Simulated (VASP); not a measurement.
# CaSnCl6 in VASP: further runs, part 2 of 2

VASP 6.6.1.

**3. Single point, r2SCAN+rVV10**

This run uses another cell than the first one, of 25.70 Å³/atom.

The input, POSCAR:

```
CaSnCl6
1.0
    3.1729962877      1.8319302608      5.8952299220
   -3.1729962877      1.8319302608      5.8952299220
    0.0000000000     -3.6638605217      5.8952299219
Ca Sn Cl
1 1 6
Direct
    0.5000000000      0.5000000000      0.5000000000
    0.0000000000      0.0000000000      0.0000000000
    0.5941665053      0.9422233802      0.2260114009
    0.9422233802      0.2260114009      0.5941665053
    0.7739885991      0.4058334947      0.0577766198
    0.0577766198      0.7739885991      0.4058334947
    0.4058334947      0.0577766198      0.7739885991
    0.2260114009      0.5941665053      0.9422233802
```

The input, INCAR.step1:

```
PREC = Accurate
ENCUT = 520
ISMEAR = -1
SIGMA = 0.03
LREAL = False
LASPH = True
NELM = 80
NBANDS = 43
GGA = PE
ALGO = Normal
EDIFF = 1E-4
LWAVE = True
LCHARG = False
```

The input, INCAR.step2:

```
PREC = Accurate
ENCUT = 520
EDIFF = 1E-6
ISMEAR = -1
SIGMA = 0.03
LREAL = False
LASPH = True
NELM = 80
ALGO = Normal
ISIF = 2
LWAVE = False
LCHARG = False
METAGGA = R2SCAN
LMIXTAU = True
LUSE_VDW = True
IVDW_NL = 2
BPARAM = 11.95
CPARAM = 0.0093
NBANDS = 43
ISTART = 1
```

The input, KPOINTS:

```
regular mesh
0
Gamma
  4 4 4
```

Potentials or basis: VASP PAW PBE potentials, release 64 (Ca_sv, Sn_d, Cl).

Command:

```bash
$ cat potpaw_PBE.64/Ca_sv/POTCAR potpaw_PBE.64/Sn_d/POTCAR potpaw_PBE.64/Cl/POTCAR > POTCAR
$ cp INCAR.step1 INCAR
$ mpirun -np 1 vasp_std > vasp.out
$ cp INCAR.step2 INCAR
$ mpirun -np 1 vasp_std > vasp.out
```

OUTCAR:

```text
PREC = Accurate
   ENCUT = 520
   EDIFF = 1E-6
   ISMEAR = -1
   LREAL = False
   LASPH = True
   NELM = 80
   ISIF = 2
   METAGGA = R2SCAN
   IVDW_NL = 2
   BPARAM = 11.95
   ISTART = 1

 ion  position               nearest neighbor table
   1  0.500  0.500  0.500-   5 2.75   8 2.75   6 2.75   4 2.75   7 2.75   3 2.75
   2  0.000  0.000  0.000-   4 2.45   6 2.45   5 2.45   8 2.45   7 2.45   3 2.45
   3  0.594  0.942  0.226-   2 2.45   1 2.75
   4  0.942  0.226  0.594-   2 2.45   1 2.75
   5  0.774  0.406  0.058-   2 2.45   1 2.75
   6  0.058  0.774  0.406-   2 2.45   1 2.75
   7  0.406  0.058  0.774-   2 2.45   1 2.75
   8  0.226  0.594  0.942-   2 2.45   1 2.75

  LATTYP: Found a trigonal (rhomboedric) cell.
 ALAT       =     6.9410092750
 COS(alpha) =     0.5820504382

  Lattice vectors:

 A1 = (   3.1729962877,   1.8319302608,   5.8952299220)
 A2 = (  -3.1729962877,   1.8319302608,   5.8952299220)
 A3 = (   0.0000000000,  -3.6638605217,   5.8952299219)

Analysis of symmetry for initial positions (statically):
[... 181 lines left out ...]
 Fermi energy:         0.9554989563

 k-point     1 :       0.0000    0.0000    0.0000
  band No.  band energies     occupation
      1     -39.8566      2.00000
      2     -20.9294      2.00000
      3     -20.9294      2.00000
      4     -20.7275      2.00000
      5     -20.7275      2.00000
      6     -20.7206      2.00000
[... 633 lines left out ...]
     42       9.6621      0.00000
     43       9.6621      0.00000

------------------------ aborting loop because EDIFF is reached ----------------------------------------

  FORCE on cell =-STRESS in cart. coord.  units (eV):
  Direction    XX          YY          ZZ          XY          YZ          ZX
  --------------------------------------------------------------------------------------
  -------------------------------------------------------------------------------------
  Total        0.0129196      0.0129196      0.0713015     -0.0000010     -0.0000000      0.0000000
  in kB        0.1006767      0.1006767      0.5556209     -0.0000079     -0.0000000      0.0000000
  external PRESSURE =       0.2523248 kB  Pullay stress =       0.0000000 kB

 VOLUME and BASIS-vectors are now :
 -----------------------------------------------------------------------------
  energy-cutoff  :      520.00
  volume of cell :      205.60
      direct lattice vectors                 reciprocal lattice vectors
     3.172996288  1.831930261  5.895229922     0.157579762  0.090978718  0.056542889
    -3.172996288  1.831930261  5.895229922    -0.157579762  0.090978718  0.056542889
     0.000000000 -3.663860522  5.895229922     0.000000000 -0.181957436  0.056542889

 POSITION                                       TOTAL-FORCE (eV/Angst)
 -----------------------------------------------------------------------------------
      0.00000     -0.00000      8.84284         0.000000     -0.000000     -0.000000
      0.00000      0.00000      0.00000         0.000000     -0.000000     -0.000000
     -1.10438      1.98648     10.38976        -0.010188      0.007376      0.011003
      2.27254     -0.03682     10.38976         0.011482      0.005135      0.011003
      1.16815      1.94967      7.29593         0.001294      0.012511     -0.011003
     -2.27254      0.03682      7.29593        -0.011482     -0.005135     -0.011003
      1.10438     -1.98648      7.29593         0.010188     -0.007376     -0.011003
     -1.16815     -1.94967     10.38976        -0.001294     -0.012511      0.011003
 -----------------------------------------------------------------------------------
    total drift:                                0.000000      0.000000      0.000000

  FREE ENERGIE OF THE ION-ELECTRON SYSTEM (eV)
  ---------------------------------------------------
  free  energy   TOTEN  =       -79.7166507275 eV

  energy  without entropy=      -79.7166507275  energy(sigma->0) =      -79.71665073
```

OUTCAR.step1:

```text
PREC = Accurate
   ENCUT = 520
   ISMEAR = -1
   LREAL = False
   LASPH = True
   NELM = 80
[... 875 lines left out ...]
     -2.27254      0.03682      7.29593         0.051477     -0.127509      0.088077
      1.10438     -1.98648      7.29593         0.084687      0.108335      0.088077
     -1.16815     -1.94967     10.38976         0.136164     -0.019174     -0.088077
 -----------------------------------------------------------------------------------
    total drift:                                0.000000      0.000000      0.000000

  FREE ENERGIE OF THE ION-ELECTRON SYSTEM (eV)
  ---------------------------------------------------
  free  energy   TOTEN  =       -28.1416327229 eV

  energy  without entropy=      -28.1416327229  energy(sigma->0) =      -28.14163272
```

OSZICAR.step1:

```text
N       E                     dE             d eps       ncg     rms          rms(c)
DAV:   1     0.701960968727E+03    0.70196E+03   -0.29482E+04  1218   0.155E+03
DAV:   2     0.731315263655E+02   -0.62883E+03   -0.59968E+03  1388   0.405E+02
DAV:   3    -0.233413158367E+02   -0.96473E+02   -0.93833E+02  1513   0.152E+02
DAV:   4    -0.290232487053E+02   -0.56819E+01   -0.56444E+01  1712   0.387E+01
DAV:   5    -0.293400363559E+02   -0.31679E+00   -0.31619E+00  2136   0.754E+00    0.978E+00
DAV:   6    -0.281780755380E+02    0.11620E+01   -0.22156E+00  1746   0.129E+01    0.720E+00
DAV:   7    -0.281288901646E+02    0.49185E-01   -0.68673E-01  1856   0.521E+00    0.301E+00
DAV:   8    -0.281383968918E+02   -0.95067E-02   -0.87063E-02  1709   0.202E+00    0.616E-01
DAV:   9    -0.281411252738E+02   -0.27284E-02   -0.10293E-02  1933   0.713E-01    0.157E-01
DAV:  10    -0.281415202234E+02   -0.39495E-03   -0.13722E-03  1741   0.241E-01    0.607E-02
DAV:  11    -0.281416210866E+02   -0.10086E-03   -0.17219E-04  1069   0.903E-02    0.207E-02
DAV:  12    -0.281416327229E+02   -0.11636E-04   -0.56712E-05   722   0.394E-02
   1 F= -.28141633E+02 E0= -.28141633E+02  d E =-.710172E-12
```

It took 21 min on 1 thread of Intel Xeon Platinum 8259CL at 2.50GHz (Skylake/Cascade Lake), shared host; peak memory 1 GiB.

What came out:

```yaml
Free_energy: -79.7167 eV
Pressure: 0.0 GPa
Largest_force: 0.017 eV/Å
Band_gap_on_the_k_mesh: 3.36 eV (least direct gap 3.43 eV)
```

Forces on the atoms (eV/Å):
```
Ca   0.000  0.000  0.000
Sn   0.000  0.000  0.000
Cl  -0.010  0.007  0.011
Cl   0.011  0.005  0.011
Cl   0.001  0.013 -0.011
Cl  -0.011 -0.005 -0.011
Cl   0.010 -0.007 -0.011
Cl  -0.001 -0.013  0.011
```

Caveat: the PAW data sets were made with another functional, which shifts forces and pressure a little; spin-orbit coupling is left out, which moves the levels of the heavy elements. A k mesh can miss the band edges.

**4. Single point, PBEsol**

The input, INCAR:

```
SYSTEM = CaSnCl6
PREC = Accurate
ENCUT = 520
EDIFF = 1E-6
ISMEAR = -1
SIGMA = 0.05
LREAL = .False.
LASPH = .True.
NELM = 100
ALGO = Normal
ISIF = 2
LWAVE = .False.
LCHARG = .True.
GGA = PS
LELF = .True.
LVHAR = .True.
NBANDS = 43
```

The input, KPOINTS:

```
Automatic mesh
0
Gamma
  4 4 4
  0 0 0
```

The input, POSCAR:

```
CaSnCl6
1.0
    3.1899393742      1.8415544940      5.8891949724
   -3.1953338587      1.8424957615      5.8918068844
   -0.0018102053     -3.6792149049      5.8890015815
Ca Sn Cl
1 1 6
Direct
    0.4935395057      0.4875553481      0.5117462437
   -0.0064818867     -0.0124336023      0.0117572283
    0.5905151337      0.9253521971      0.2387167440
    0.9314951378      0.2146658916      0.6084893838
    0.7667883662      0.3901013925      0.0739992114
    0.0555797400      0.7604890055      0.4150035697
    0.3965237136      0.0497895252      0.7848240030
    0.2202026583      0.5850563725      0.9494934860
```

Command:

```bash
$ cat potpaw_PBE.64/Ca_sv/POTCAR potpaw_PBE.64/Sn_d/POTCAR potpaw_PBE.64/Cl/POTCAR > POTCAR
$ mpirun -np 1 vasp_std > vasp.out
```

Run time: 9.5 min. Hardware: 1 thread of Intel Xeon Platinum 8259CL at 2.50GHz (Skylake/Cascade Lake), shared host; peak memory 0.57 GiB.

Results (log left out):

```
Free energy            : -29.8947 eV
Pressure               : 0.0 GPa
Largest force          : 0.015 eV/Å
Band gap on the k mesh : 2.79 eV (least direct gap 2.81 eV)
```

Forces on the atoms (eV/Å):
```
Ca   0.000  0.000  0.000
Sn   0.000  0.000  0.000
Cl  -0.004  0.011  0.009
Cl   0.012 -0.003  0.008
Cl   0.008  0.009 -0.009
Cl  -0.012  0.003 -0.009
Cl   0.004 -0.011 -0.009
Cl  -0.007 -0.009  0.009
```

Levels at points of the mesh, in eV from the valence-band top:
```csv
k point,band 30,band 31,band 32,band 33,band 34,band 35,band 36,band 37
"(0.00, 0.00, 0.00)",-0.18,-0.07,-0.07,0.00,2.81,6.34,6.34,6.36
"(0.50, 0.00, 0.00)",-0.33,-0.26,-0.16,0.00,3.06,5.60,5.82,5.89
"(0.00, 0.50, 0.00)",-0.33,-0.26,-0.16,0.00,3.06,5.60,5.82,5.88
"(0.50, 0.50, 0.00)",-0.53,-0.36,-0.25,-0.11,2.79,6.00,6.33,6.38
"(0.00, 0.00, 0.50)",-0.33,-0.26,-0.16,0.00,3.06,5.60,5.82,5.88
"(0.50, 0.00, 0.50)",-0.53,-0.36,-0.25,-0.11,2.79,6.00,6.32,6.38
"(0.00, 0.50, 0.50)",-0.53,-0.36,-0.25,-0.11,2.79,6.00,6.33,6.38
"(0.50, 0.50, 0.50)",-0.29,-0.29,-0.06,-0.06,3.11,5.84,5.84,6.05
```

Caveat: the PAW data sets were made with another functional, which shifts forces and pressure a little; spin-orbit coupling is left out, which moves the levels of the heavy elements.

**5. Summary**

```tsv
level	cell	smearing	gap on the mesh (eV)	pressure (GPa)	largest force (eV/Å)
PBEsol	a = 6.946 Å, angles 54.7°, 8 atoms, atomic positions A	fermi-dirac 0.03 eV	2.79	0.0	0.01
r2SCAN+rVV10	a = 6.941 Å, angles 54.4°, 8 atoms, atomic positions B	fermi-dirac 0.03 eV	3.36	0.0	0.02
PBEsol	a = 6.946, b = 6.951, c = 6.944 Å, angles 54.7, 54.7, 54.7°, 8 atoms, atomic positions C	fermi-dirac 0.05 eV	2.79	0.0	0.02
```

Alike in all rows: task single point; potentials or basis VASP PAW PBE potentials, release 64 (Ca_sv, Sn_d, Cl); no spin polarisation; k mesh 4 × 4 × 4; cutoff (eV) 520.

Caveats: the PAW data sets were made with another functional, which shifts forces and pressure a little; spin-orbit coupling is left out, which moves the levels of the heavy elements.

Total energies depend on the potentials used, so only differences within one code and one set of settings carry meaning.
